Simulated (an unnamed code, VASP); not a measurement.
**One calculation of SnSO, two programs**

INCAR

```
  ALGO = Normal
  DIPOL = 0.5 0.5 0.500
  EDIFF = 1E-6
  ENCUT = 520
  GGA = PE
  IDIPOL = 3
  ISIF = 2
  ISMEAR = 0
  IVDW = 12
  LASPH = T
  LCHARG = F
  LDIPOL = T
  LREAL = F
  LWAVE = F
  NBANDS = 20
  NELM = 100
  PREC = Accurate
  SIGMA = 0.02
```

KPOINTS

```
k-points
0
Gamma
  9 9 1
```

File POSCAR:

```
SnSO
1.0
    3.4400254528      0.0000000000      0.0000000000
   -1.7200127264      2.9791494318      0.0000000000
    0.0000000000      0.0000000000     32.0000000000
Sn O S
1 1 1
Direct
    0.0000000000      0.0000000000      0.5061539409
    0.3333333333      0.6666666667      0.5358593562
    0.6666666667      0.3333333333      0.4579867029
```

Input for the unnamed code:

```yaml
crystal:
  lattice:
    - [3.4400254528, 0.0, 0.0]
    - [-1.7200127264, 2.9791494318, 0.0]
    - [0.0, 0.0, 32.0]
  atoms:
    - { symbol: Sn, position: [0.0, 0.0, 0.5061539409] }
    - { symbol: O, position: [0.3333333333, 0.6666666667, 0.5358593562] }
    - { symbol: S, position: [0.6666666667, 0.3333333333, 0.4579867029] }
  periodic: [true, true, false]
basis:
  ecutwfc: 420
kpoints:
  mp_grid: { grid: [9, 9, 1] }
  band_path:
    path:
      - [0, 0, 0]
      - [0.5, 0, 0]
      - [0.3333333333333, 0.3333333333333, 0]
      - [0, 0, 0]
    npoints: 16
hamiltonian:
  xc: pbe
  dispersion: d3bj
scf:
  occupations: { method: gaussian, width: 0.02 }
output:
  forces: true
  stress: true
  eigenvalues: true
  populations: true
  dos: { projected: true, de: 0.02, nscf_kmesh: { grid: [18, 18, 1] } }
  bader: true
  write_density: true
  write_potential: true
  elf: true
  volumetric_format: npy
```

Alike in both runs: task single point; functional PBE; dispersion D3(BJ); k mesh 9 × 9 × 1; occupations gaussian, width 0.02 eV; no spin polarisation.

|  | VASP | unnamed code |
| --- | --- | --- |
| version | VASP 6.6.1 | unnamed code |
| potentials or method | VASP PAW PBE potentials, release 64 (Sn_d, O, S) | scalar-relativistic, plane waves, PAW |
| plane-wave cutoff (eV) | 520 | 420 |
| valence electrons in the cell | 26 | 26 |

```csv
,VASP,unnamed code,unnamed code less VASP
gap on the k mesh at the Fermi level (eV),0.81,0.83,+0.023
least direct gap on the mesh (eV),0.81,0.83,+0.023
rms of the force components (eV/Å),0.028,0.002,-0.0261
dispersion energy (meV/atom),-176.6,-176.6,+0.02
```

Atom by atom the forces differ by 0.027 eV/Å (rms over components). The unnamed code warned: «xc_potential_rough_in_thin_density».

Caveats: spin-orbit coupling is left out, which moves the levels of the heavy elements.

Cost of the runs:

- unnamed code: 35 s of wall time on 1 thread (processor not recorded), started by `dft run input.yaml --threads 1 --pin off --max-ram 3072MiB --backend cpu --events-out ev --progress --plain --runs-dir out`.

Each time is that of a single run on a host shared with other jobs, which can slow it. A run may also have computed things that aren't shown. The unnamed code was a development build.
